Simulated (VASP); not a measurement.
# HoTe (Fm-3m) in VASP: notebook

One crystal, HoTe, is run at these levels: r2SCAN; tasks: single point.

Everything below comes from runs of VASP 6.6.1. Logs are shortened: lines on timing, memory, paths and dates and some standing lists are left out, and cuts for length are marked.

### Step 1. The crystal as given

The structure is cubic, space group Fm-3m (No. 225). Conventional cell: a = 6.072 Å, b = 6.072 Å, c = 6.072 Å, α = 90.00°, β = 90.00°, γ = 90.00°. Around Ho (site symmetry m-3m) lie 6 Te at 3.04 Å. Around Te (site symmetry m-3m) lie 6 Ho at 3.04 Å.

The cell comes from a database or a generator and needn't be the stable form of this composition.

### Step 2. Single point, r2SCAN, collinear spin, typed start

Input file POSCAR:

```
HoTe
1.0
    0.0000000000      3.0359996100      3.0359996100
    3.0359996100      0.0000000000      3.0359996100
    3.0359996100      3.0359996100      0.0000000000
Ho Te
1 1
Direct
    0.5000000000      0.5000000000      0.5000000000
    0.0000000000      0.0000000000      0.0000000000
```

Input file INCAR.step1:

```
SYSTEM = HoTe
ALGO = Normal
EDIFF = 1E-4
ENCUT = 520
GGA = PE
ISMEAR = 0
ISPIN = 2
LASPH = .TRUE.
LCHARG = .FALSE.
LMAXMIX = 6
LREAL = .FALSE.
LWAVE = .TRUE.
MAGMOM = 4 0
NBANDS = 24
NELM = 150
PREC = Accurate
SIGMA = 0.05
```

Input file INCAR.step2:

```
SYSTEM = HoTe
ALGO = Normal
EDIFF = 1E-7
ENCUT = 520
ISIF = 2
ISMEAR = 0
ISPIN = 2
ISTART = 1
LASPH = .TRUE.
LCHARG = .TRUE.
LELF = .TRUE.
LMAXMIX = 6
LMIXTAU = .TRUE.
LORBIT = 11
LREAL = .FALSE.
LVHAR = .TRUE.
LWAVE = .FALSE.
MAGMOM = 4 0
METAGGA = R2SCAN
NBANDS = 24
NELM = 150
PREC = Accurate
SIGMA = 0.05
```

Input file KPOINTS:

```
k-points
0
G
  5 5 5
  0 0 0
```

Potentials or basis: VASP PAW PBE potentials, release 64 (Ho, Te).

Started as:

```
cat potpaw_PBE.64/Ho/POTCAR potpaw_PBE.64/Te/POTCAR > POTCAR
cp INCAR.step1 INCAR
mpirun -np 1 vasp_std > vasp.out
cp INCAR.step2 INCAR
mpirun -np 1 vasp_std > vasp.out
```

OUTCAR:

```text
SYSTEM = HoTe
   EDIFF = 1E-7
   ENCUT = 520
   ISIF = 2
   ISMEAR = 0
   ISPIN = 2
   ISTART = 1
   LASPH = .TRUE.
   LORBIT = 11
   LREAL = .FALSE.
   METAGGA = R2SCAN
   NELM = 150
   PREC = Accurate

 ion  position               nearest neighbor table
   1  0.500  0.500  0.500-   2 3.04   2 3.04   2 3.04   2 3.04   2 3.04   2 3.04
   2  0.000  0.000  0.000-   1 3.04   1 3.04   1 3.04   1 3.04   1 3.04   1 3.04

  LATTYP: Found a face centered cubic cell.
 ALAT       =     6.0719992200

  Lattice vectors:

 A1 = (   0.0000000000,   3.0359996100,   3.0359996100)
 A2 = (   3.0359996100,   0.0000000000,   3.0359996100)
 A3 = (   3.0359996100,   3.0359996100,   0.0000000000)

Analysis of symmetry for initial positions (statically):
=====================================================================
 Subroutine PRICEL returns:
 Original cell was already a primitive cell.

 Routine SETGRP: Setting up the symmetry group for a
 face centered cubic supercell.

 Subroutine GETGRP returns: Found 48 space group operations
 (whereof 48 operations were pure point group operations)
 out of a pool of 48 trial point group operations.

The static configuration has the point symmetry O_h .

Analysis of symmetry for dynamics (positions and initial velocities):
=====================================================================
 Subroutine PRICEL returns:
 Original cell was already a primitive cell.

 Routine SETGRP: Setting up the symmetry group for a
 face centered cubic supercell.

 Subroutine GETGRP returns: Found 48 space group operations
 (whereof 48 operations were pure point group operations)
 out of a pool of 48 trial point group operations.

The dynamic configuration has the point symmetry O_h .

Analysis of structural, dynamic, and magnetic symmetry:
=====================================================================
 Subroutine PRICEL returns:
 Original cell was already a primitive cell.

 Routine SETGRP: Setting up the symmetry group for a
 face centered cubic supercell.

 Subroutine GETGRP returns: Found 48 space group operations
 (whereof 48 operations were pure point group operations)
 out of a pool of 48 trial point group operations.

The overall configuration has the point symmetry O_h .
[... 101 lines left out ...]
   IALGO  =     38    algorithm
   IMIX   =      4    mixing-type and parameters
     AMIX     =   0.40;   BMIX     =  1.00
     AMIX_MAG =   1.60;   BMIX_MAG =  1.00
  volume/ion in A,a.u.               =      27.98       188.84
  Fermi-wavevector in a.u.,A,eV,Ry     =   1.283959  2.426330 22.429882  1.648550
  Thomas-Fermi vector in A             =   2.416181
   LORBIT       =     11    0 simple, 1 ext, 2 COOP (PROOUT), +10 PAW based schemes
   METAGGA = R2SCAN    functional components
   LHFCALC =     F    Hartree Fock is set to
   AEXX    =    0.0000 exact exchange contribution
   IVDW    =     0    specifies the selected vdW correction
   LEPSILON=     F    determine dielectric tensor
   LRPA    =     F    only Hartree local field effects (RPA)
 spin polarized calculation
 Gauss-broadening in eV      SIGMA  =   0.05
  energy-cutoff  :      520.00
  volume of cell :       55.97
 maximum number of plane-waves:      1524
   NGX = 15   NGY = 15   NGZ = 15

 number of electron      27.0000010 magnetization       3.7508791

 Free energy of the ion-electron system (eV)
  ---------------------------------------------------
  ext. energy  EPLUGINS =         0.00000000
  ---------------------------------------------------
  free energy    TOTEN  =       -65.91314762 eV

  energy without entropy =      -65.90495452  energy(sigma->0) =      -65.90905107

 E-fermi :   6.5700     XC(G=0): -10.7806

 val. band max:        6.5628177699   @ k =  -0.4000   0.4000   0.2000
 cond. band min:       6.5767126296   @ k =  -0.2000   0.2000   0.0000
 fundamental gap:      0.0138948596
 Fermi energy:         6.5699886098

 spin component 1

 k-point     1 :       0.0000    0.0000    0.0000
  band No.  band energies     occupation
      1     -44.8006      1.00000
      2     -19.0430      1.00000
      3     -19.0428      1.00000
      4     -19.0427      1.00000
      5      -7.2390      1.00000
      6       1.2056      1.00000
[... 259 lines left out ...]
     23      14.3951      0.00000
     24      15.9028      0.00000
 Fermi energy:         6.5699886098

 spin component 2

 k-point     1 :       0.0000    0.0000    0.0000
  band No.  band energies     occupation
      1     -42.7112      1.00000
      2     -17.6101      1.00000
      3     -17.6078      1.00000
      4     -17.6077      1.00000
      5      -7.2085      1.00000
      6       4.0600      1.00000
[... 259 lines left out ...]
     23      14.7189      0.00000
     24      16.2447      0.00000

------------------------ aborting loop because EDIFF is reached ----------------------------------------

  FORCE on cell =-STRESS in cart. coord.  units (eV):
  Direction    XX          YY          ZZ          XY          YZ          ZX
  --------------------------------------------------------------------------------------
  -------------------------------------------------------------------------------------
  Total        1.2843126      1.2843126      1.2843126      0.0000000      0.0000000      0.0000000
  in kB       36.7659828     36.7659828     36.7659828      0.0000000      0.0000000      0.0000000
  external PRESSURE =      36.7659828 kB  Pullay stress =       0.0000000 kB

 VOLUME and BASIS-vectors are now :
 -----------------------------------------------------------------------------
  energy-cutoff  :      520.00
  volume of cell :       55.97
      direct lattice vectors                 reciprocal lattice vectors
     0.000000000  3.035999610  3.035999610    -0.164690403  0.164690403  0.164690403
     3.035999610  0.000000000  3.035999610     0.164690403 -0.164690403  0.164690403
     3.035999610  3.035999610  0.000000000     0.164690403  0.164690403 -0.164690403

 POSITION                                       TOTAL-FORCE (eV/Angst)
 -----------------------------------------------------------------------------------
      3.03600      3.03600      3.03600         0.000000      0.000000     -0.000000
      0.00000      0.00000      0.00000        -0.000000     -0.000000      0.000000
 -----------------------------------------------------------------------------------
    total drift:                               -0.000000     -0.000000      0.000000

  FREE ENERGIE OF THE ION-ELECTRON SYSTEM (eV)
  ---------------------------------------------------
  free  energy   TOTEN  =       -65.9131476168 eV

  energy  without entropy=      -65.9049545216  energy(sigma->0) =      -65.90905107

 total charge

# of ion       s       p       d       f       tot
--------------------------------------------------
    1        2.048   5.722   0.484  10.222  18.475
    2        1.340   2.230   0.044   0.000   3.614
--------------------------------------------------
tot          3.388   7.952   0.528  10.222  22.090

 magnetization (x)

# of ion       s       p       d       f       tot
--------------------------------------------------
    1        0.002  -0.043   0.049   3.634   3.641
    2       -0.002  -0.016   0.002   0.000  -0.016
--------------------------------------------------
tot          0.000  -0.059   0.051   3.634   3.625
```

Run time: 2.9 min. Hardware: 1 thread of AMD EPYC 7R13 (Zen 3), shared host; peak memory 0.21 GiB.

Results:

| Item | Value |
| --- | --- |
| Free energy | -65.9131 eV |
| Pressure | 3.7 GPa |
| Band gap on the k mesh | none (metal or under the smearing width) |
| Net moment | 3.75 μB per cell |
| Site moments | Ho +3.64; Te -0.02 μB |
| Valence electrons inside the program's atomic spheres | Ho 18.48; Te 3.61 |

Caveat: the magnetic or orbital state may not be the lowest; the PAW data sets were made with another functional, which shifts forces and pressure a little; spin-orbit coupling is left out, which moves the levels of the heavy elements; without U or exact exchange the f levels are misplaced, which can shift volumes.

### Step 3. Single point, r2SCAN, collinear spin, twin_end start

POSCAR is that of step 2.

Input file INCAR.step1:

```
  PREC = Accurate
  ENCUT = 520
  ISMEAR = 0
  SIGMA = 0.05
  LREAL = F
  LASPH = T
  NELM = 150
  ISPIN = 2
  MAGMOM = 3.82 -0.03
  LMAXMIX = 6
  NBANDS = 24
  GGA = PE
  ALGO = Normal
  EDIFF = 1E-4
  LWAVE = T
  LCHARG = F
```

Input file INCAR.step2:

```
  PREC = Accurate
  ENCUT = 520
  EDIFF = 1E-7
  ISMEAR = 0
  SIGMA = 0.05
  LREAL = F
  LASPH = T
  NELM = 150
  ALGO = Normal
  ISIF = 2
  LWAVE = F
  LCHARG = T
  ISPIN = 2
  MAGMOM = 3.82 -0.03
  LORBIT = 11
  LMAXMIX = 6
  METAGGA = R2SCAN
  LMIXTAU = T
  LELF = T
  LVHAR = T
  NBANDS = 24
  ISTART = 1
```

Input file KPOINTS:

```
regular mesh
0
Gamma
  5 5 5
```

Potentials or basis: VASP PAW PBE potentials, release 64 (Ho, Te).

Started as:

```
cat potpaw_PBE.64/Ho/POTCAR potpaw_PBE.64/Te/POTCAR > POTCAR
cp INCAR.step1 INCAR
mpirun -np 1 vasp_std > vasp.out
cp INCAR.step2 INCAR
mpirun -np 1 vasp_std > vasp.out
```

Wall time 2.7 min (1 thread of AMD EPYC 7R13 (Zen 3), shared host); peak memory 0.22 GiB.

Results (log left out):

| Property | Result |
| --- | --- |
| Free energy | -65.9131 eV |
| Pressure | 3.7 GPa |
| Band gap on the k mesh | none (metal or under the smearing width) |
| Net moment | 3.75 μB per cell |
| Site moments | Ho +3.64; Te -0.02 μB |
| Valence electrons inside the program's atomic spheres | Ho 18.48; Te 3.61 |

Levels at points of the mesh, in eV from the Fermi level:
Spin up:
```
           k point  band 11  band 12  band 13  band 14  band 15  band 16  band 17  band 18  band 19  band 20
(0.00, 0.00, 0.00)    -4.09    -4.09    -2.07    -2.07    -2.07     0.23     0.23     0.23     0.91     0.91
```
Spin down:
```csv
k point,band 10,band 11,band 12,band 13,band 14,band 15
"(0.00, 0.00, 0.00)",-2.50,-2.50,0.53,0.53,0.53,0.53
```

Caveat: the magnetic or orbital state may not be the lowest; the PAW data sets were made with another functional, which shifts forces and pressure a little; spin-orbit coupling is left out, which moves the levels of the heavy elements; without U or exact exchange the f levels are misplaced, which can shift volumes. The state reached can hang on the start; a lower one may exist.
